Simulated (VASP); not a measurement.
Calculation: PBE GGA, VASP's PBE PAW potentials (set 64) (plane waves; VASP).

VASP ran on this input.

### INCAR
```
SYSTEM = PtSe2
PREC = Accurate
ENCUT = 400
EDIFF = 1E-6
NELM = 100
ALGO = Normal
LREAL = .FALSE.
LASPH = .TRUE.
ISMEAR = 0
SIGMA = 0.05
GGA = PE
LMAXMIX = 6
LWAVE = .FALSE.
LCHARG = .FALSE.
ISIF = 2
```

**KPOINTS**
```
kpoints
0
gamma
  6 6 4
```

POSCAR:
```
PtSe2
3.7016980
  0.4908293437  -0.8712558399   0.0000000000
  0.4908293437   0.8712558399   0.0000000000
  0.0000000000   0.0000000000   1.3433759318
Pt Se
1 2
Cart
  0.0000000000   0.0000000000   0.0000000000
  0.4908293437   0.2904191941   0.3425608626
  0.5114726443  -0.2904191941   1.0008150692
```

POTCAR, in this order: Pt Se (PBE.64 set). Program: vasp_std.

What VASP printed:

OUTCAR:
```
 ion  position               nearest neighbor table
   1  0.000  0.000  0.000-   3 2.41   2 2.46   2 2.46   2 2.50   3 2.50   3 2.52
   2  0.333  0.667  0.255-   1 2.46   1 2.46   1 2.50
   3  0.688  0.354  0.745-   1 2.41   1 2.50   1 2.52
  LATTYP: Found a base centered orthorhombic cell.
 ALAT       =     3.6338040000
 B/A-ratio  =     1.7750687709
 C/A-ratio  =     1.3684755700
 Subroutine PRICEL returns:
 Original cell was already a primitive cell.
 Subroutine GETGRP returns: Found  1 space group operations
The static configuration has the point symmetry C_1 .
The dynamic configuration has the point symmetry C_1 .
 Subroutine INISYM returns: Found  1 space group operations
 Subroutine IBZKPT returns following result:
 Found     76 irreducible k-points:

 Following reciprocal coordinates:
            Coordinates               Weight
  0.000000  0.000000  0.000000      1.000000
  0.166667  0.000000  0.000000      2.000000
  0.000000  0.166667  0.000000      2.000000
  0.333333  0.000000  0.000000      2.000000
  0.000000  0.333333  0.000000      2.000000
  0.500000  0.000000  0.000000      1.000000
  0.000000  0.500000  0.000000      1.000000
  0.166667  0.166667  0.000000      2.000000
  0.333333  0.166667  0.000000      2.000000
  0.166667  0.333333  0.000000      2.000000
  0.500000  0.166667  0.000000      2.000000
  0.166667  0.500000  0.000000      2.000000
 -0.333333  0.166667  0.000000      2.000000
  0.166667 -0.333333  0.000000      2.000000
 -0.166667  0.166667  0.000000      2.000000
  0.333333  0.333333  0.000000      2.000000
  0.500000  0.333333  0.000000      2.000000
  0.333333  0.500000  0.000000      2.000000
 -0.333333  0.333333  0.000000      2.000000
  0.500000  0.500000  0.000000      1.000000
  0.000000  0.000000  0.250000      2.000000
...
```

**OSZICAR**
```
       N       E                     dE             d eps       ncg     rms          rms(c)
DAV:   1     0.961655132166E+02    0.96166E+02   -0.88562E+03  2400   0.104E+03
DAV:   2    -0.111858306556E+02   -0.10735E+03   -0.10491E+03  2959   0.215E+02
DAV:   3    -0.147835023886E+02   -0.35977E+01   -0.35834E+01  2749   0.426E+01
DAV:   4    -0.148072334823E+02   -0.23731E-01   -0.23729E-01  2819   0.377E+00
DAV:   5    -0.148075080940E+02   -0.27461E-03   -0.27461E-03  2819   0.378E-01    0.143E+01
DAV:   6    -0.142279028924E+02    0.57961E+00   -0.47995E+00  2308   0.217E+01    0.851E+00
DAV:   7    -0.140587281049E+02    0.16917E+00   -0.90059E-01  2301   0.102E+01    0.433E+00
DAV:   8    -0.140396067205E+02    0.19121E-01   -0.54935E-02  2392   0.187E+00    0.833E-01
DAV:   9    -0.140364492161E+02    0.31575E-02   -0.10484E-02  2567   0.111E+00    0.153E-01
DAV:  10    -0.140366375986E+02   -0.18838E-03   -0.11881E-03  2777   0.265E-01    0.486E-02
DAV:  11    -0.140366494052E+02   -0.11807E-04   -0.51903E-05  2798   0.708E-02    0.256E-02
DAV:  12    -0.140366492761E+02    0.12908E-06   -0.13154E-05  2644   0.339E-02    0.285E-03
DAV:  13    -0.140366497032E+02   -0.42706E-06   -0.96485E-07  1861   0.747E-03
   1 F= -.14036650E+02 E0= -.14036066E+02  d E =-.116776E-02
```

### OUTCAR
```
------------------------ aborting loop because EDIFF is reached ----------------------------------------
  FORCE on cell =-STRESS in cart. coord.  units (eV):
  Direction    XX          YY          ZZ          XY          YZ          ZX
  --------------------------------------------------------------------------------------
  Total        5.6399927      4.2976928      3.4638117      0.5172949      0.6274219      0.8650448
  in kB      155.0537932    118.1514940     95.2265668     14.2213903     17.2489834     23.7816748
  external PRESSURE =     122.8106180 kB  Pullay stress =       0.0000000 kB
  volume of cell :       58.28
      direct lattice vectors                 reciprocal lattice vectors
     1.816902000 -3.225126000  0.000000000     0.275193709 -0.155032703  0.000000000
     1.816902000  3.225126000  0.000000000     0.275193709  0.155032703  0.000000000
     0.000000000  0.000000000  4.972772000     0.000000000  0.000000000  0.201095083
 POSITION                                       TOTAL-FORCE (eV/Angst)
 -----------------------------------------------------------------------------------
      0.00000      0.00000      0.00000         0.727891      0.050217      0.063436
      1.81690      1.07504      1.26806         0.033153      0.156151      0.855602
      1.89332     -1.07504      3.70472        -0.761043     -0.206367     -0.919038
 -----------------------------------------------------------------------------------
    total drift:                                0.000045      0.000001     -0.000012
  FREE ENERGIE OF THE ION-ELECTRON SYSTEM (eV)
  ---------------------------------------------------
  free  energy   TOTEN  =       -14.0366497032 eV

  energy  without entropy=      -14.0354819444  energy(sigma->0) =      -14.03606582
```
(Selected blocks of OUTCAR.)

The compound is PtSe2 in the 1T layered structure. The cell was not relaxed at this level, atoms are displaced from their ideal sites. The k-mesh is coarse (spacing up to 0.33 per Å, 2π included), so the numbers may not be converged in it.
